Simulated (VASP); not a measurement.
The input asks for r2SCAN meta-GGA with D4 dispersion, on VASP's PBE PAW potentials (set 64) (plane waves; VASP).

VASP ran on this input.

**INCAR**
```
METAGGA=R2SCAN
LREAL=.FALSE.
ISIF=2
PREC=Accurate
LMAXMIX=6
ISMEAR=0
SYSTEM=Dy
SIGMA=0.2   ! width (eV)
LASPH=.TRUE.   ! aspherical one-centre terms
LWAVE=.FALSE.
NELM=100   ! most electronic steps
LORBIT=11   ! lm-projected
ALGO=Normal
LMIXTAU=.TRUE.
ISPIN=2   ! spin-polarised
EDIFF=1E-6   ! SCF stop (eV)
ENCUT=300   ! plane-wave cut-off (eV)
IVDW=13   ! D4
LCHARG=.FALSE.
```

File KPOINTS:
```
Automatic mesh
0
Gamma
10 10 6
0 0 0
```

### POSCAR
```
Dy
1
    3.7134320000     0.0000000000     0.0000000000
   -1.8567160000     3.2159260000     0.0000000000
    0.0000000000     0.0000000000     5.6879690000
Dy
2
Direct
  0.3333330000   0.6666670000   0.2500000000
  0.6666670000   0.3333330000   0.7500000000
```

POTCAR, in this order: Dy (PBE.64 set). Program: vasp_std. The INCAR's line for the spin-polarised start is left out here.

The resulting files:

**stdout**
```
 POSCAR found type information on POSCAR Dy
 POSCAR found :  1 types and       2 ions
 Reading from existing POTCAR
 Reading from existing POTCAR

 -----------------------------------------------------------------------------
|                                                                             |
|               ----> ADVICE to this user running VASP <----                  |
|                                                                             |
|     You enforced a specific xc type in the INCAR file but a different       |
|     type was found in the POTCAR file.                                      |
|     I HOPE YOU KNOW WHAT YOU ARE DOING!                                     |
|                                                                             |
 -----------------------------------------------------------------------------

 -----------------------------------------------------------------------------
|                                                                             |
|     EEEEEEE  RRRRRR   RRRRRR   OOOOOOO  RRRRRR      ###     ###     ###     |
|     E        R     R  R     R  O     O  R     R     ###     ###     ###     |
|     E        R     R  R     R  O     O  R     R     ###     ###     ###     |
|     EEEEE    RRRRRR   RRRRRR   O     O  RRRRRR       #       #       #      |
|     E        R   R    R   R    O     O  R   R                               |
|     E        R    R   R    R   O     O  R    R      ###     ###     ###     |
|     EEEEEEE  R     R  R     R  OOOOOOO  R     R     ###     ###     ###     |
|                                                                             |
|     The xc functional is not supported. VDW_S6, VDW_S8, VDW_A1 and          |
|     VDW_A2 have to be defined in INCAR.                                     |
|                                                                             |
|       ---->  I REFUSE TO CONTINUE WITH THIS SICK JOB ... BYE!!! <----       |
|                                                                             |
 -----------------------------------------------------------------------------
```

VASP stops with an error: The xc functional is not supported. VDW_S6, VDW_S8, VDW_A1 and VDW_A2 have to be defined in INCAR. ----> I REFUSE TO CONTINUE WITH THIS SICK JOB ... BYE!!! <----

The run has a spin-polarised start.

The structure comes from a computed database's Dy entry; how it stands against other phases isn't given here. The cell was not relaxed at this level. The run is one of a series of settings (GGA removed, IVDW = 13, LMIXTAU = .TRUE., METAGGA = R2SCAN against the base run), some of them coarse on purpose.
